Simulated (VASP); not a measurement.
TaAlO3:

```
CELL_PARAMETERS angstrom
2.57500 1.48668 4.91667
-2.57500 1.48668 4.91667
0.00000 -2.97335 4.91667
ATOMIC_POSITIONS crystal
Ta 0.64500 0.64500 0.64500
Ta 0.35500 0.35500 0.35500
Al 0.85400 0.85400 0.85400
Al 0.14600 0.14600 0.14600
O 0.95100 0.22200 0.56200
O 0.56200 0.95100 0.22200
O 0.22200 0.56200 0.95100
O 0.04900 0.77800 0.43800
O 0.43800 0.04900 0.77800
O 0.77800 0.43800 0.04900
```

The cell was built by a generator and needn't be a form met in nature.

* Program: VASP 6.6.1
* Task: relaxation of cell and atoms
* Functional: PBE
* Potentials or basis: VASP PAW PBE potentials, release 64 (Ta_pv, Al, O)
* Cutoff: 520 eV
* k mesh: 3 × 3 × 3
* Occupations: gaussian, width 0.15 eV
* Spin: no spin polarisation

At the start: pressure -15.1 GPa; volume 11.29 Å³/atom.

Q: How do energy, volume and symmetry change on relaxing?

A: Over 10 steps the energy falls by 143.2 meV/atom and the volume is 10.31 Å³/atom (-8.7 %); space group R-3 (No. 148, to 0.05 Å).

Step by step:
| step | energy change (eV) | largest force (eV/Å) | pressure (GPa) | volume (Å³) |
| --- | --- | --- | --- | --- |
| 1 | 0.0000 | 2.7233 | -15.13 | 112.93 |
| 2 | -0.6815 | 1.0955 | 21.48 | 96.38 |
| 3 | -0.9739 | 1.2655 | 5.94 | 101.65 |
| 4 | -1.2577 | 0.6865 | 0.95 | 103.41 |
| 5 | -1.2586 | 0.6417 | 1.06 | 103.32 |
| 6 | -1.3887 | 0.2709 | -2.56 | 104.71 |
| 7 | -1.3955 | 0.1934 | -3.77 | 105.11 |
| 8 | -1.4138 | 0.2351 | 2.71 | 102.04 |
| 9 | -1.4261 | 0.1800 | 0.17 | 103.22 |
| 10 | -1.4315 | 0.0512 | 0.09 | 103.13 |

Final structure:
```xyz
10
Lattice="2.4399 1.4087 5.0009 -2.4399 1.4087 5.0009 0.0000 -2.8174 5.0009" Properties=species:S:1:pos:R:3 pbc="T T T"
Ta    0.0000    0.0000    9.8574
Ta    0.0000    0.0000    5.1454
Al    0.0000    0.0000   12.6969
Al    0.0000    0.0000    2.3058
O     1.7435    0.0528    8.5999
O    -0.9174    1.4835    8.5999
O    -0.8260   -1.5363    8.5999
O    -1.7435   -0.0528    6.4029
O     0.9174   -1.4835    6.4029
O     0.8260    1.5363    6.4029
```

Caveat: the k mesh is coarse (spacing up to 0.49 Å⁻¹), so the values aren't converged.

Run time: the PBE cell relaxation behind this (10 atoms in its input) needed 2.9 min of wall time on one MPI rank of Intel Xeon Platinum 8259CL (Skylake/Cascade Lake). Launch command: `mpirun -np 1 vasp_std > vasp.out`. The host was shared with other jobs.
